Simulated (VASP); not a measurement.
Level of theory: PBEsol GGA, VASP's PBE PAW potentials (set 64) (plane waves; VASP 6.6.1).

The input files of a VASP run:

KPOINTS:
```
Automatic
0
Gamma
8 8 8
0 0 0
```

POSCAR:
```
Sn
1.0
  0.0000000000   3.0010277380   3.0010277380
  3.0010277380   0.0000000000   3.0010277380
  3.0010277380   3.0010277380   0.0000000000
Sn
2
Cartesian
  6.0020554760   6.0020554760   6.0020554760
  1.5005138690   1.5005138690   1.5005138690
```

### INCAR
```
SYSTEM  =  Sn
PREC  =  Accurate; ENCUT  =  500; LREAL  =  .FALSE.
LASPH  =  .TRUE.
EDIFF  =  1E-6; NELM  =  100; ALGO  =  Normal
LMAXMIX  =  4
ISMEAR  =  0; SIGMA  =  0.05
GGA  =  PS
IBRION  =  2; NSW  =  40; ISIF  =  3
EDIFFG  =  -0.02; PSTRESS  =  200
LWAVE  =  .FALSE.; LCHARG  =  .FALSE.
```

POTCAR, in this order: Sn_d (PBE.64 set). Program: vasp_std.

Question: What does the run give for the energy per atom (σ→0), volume per atom?

Answer: 
```yaml
energy per atom (σ→0): -3.840 eV/atom
volume_per_atom: 27.00 Å^3/atom
```

### OSZICAR
```
...
DAV:   1    -0.768254028846E+01   -0.18888E-01   -0.40654E-02  1172   0.380E+00    0.238E-01
DAV:   2    -0.768099605654E+01    0.15442E-02   -0.26851E-03  1322   0.997E-01    0.105E-01
DAV:   3    -0.768063175593E+01    0.36430E-03   -0.10402E-03  1360   0.589E-01    0.171E-02
DAV:   4    -0.768060683967E+01    0.24916E-04   -0.58857E-05  1320   0.105E-01    0.383E-03
DAV:   5    -0.768060551918E+01    0.13205E-05   -0.14819E-06   602   0.227E-02    0.167E-03
DAV:   6    -0.768060450487E+01    0.10143E-05   -0.83793E-07   544   0.128E-02    0.374E-04
DAV:   7    -0.768060454724E+01   -0.42369E-07   -0.19662E-07   522   0.661E-03
   3 F= -.94092520E+00 E0= -.94088464E+00  d E =-.244787E-04
```

The compound is Sn in the diamond structure, grey tin, stable below 13 °C at ambient pressure. This run relaxes it under an external pressure of 20 GPa, where real tin takes denser, metallic structures, so the squeezed diamond cell is hypothetical. F and E0 in the last line of OSZICAR include the pressure–volume term; the energy per atom above doesn't. Symmetry was kept, so distortions that lower it aren't found.
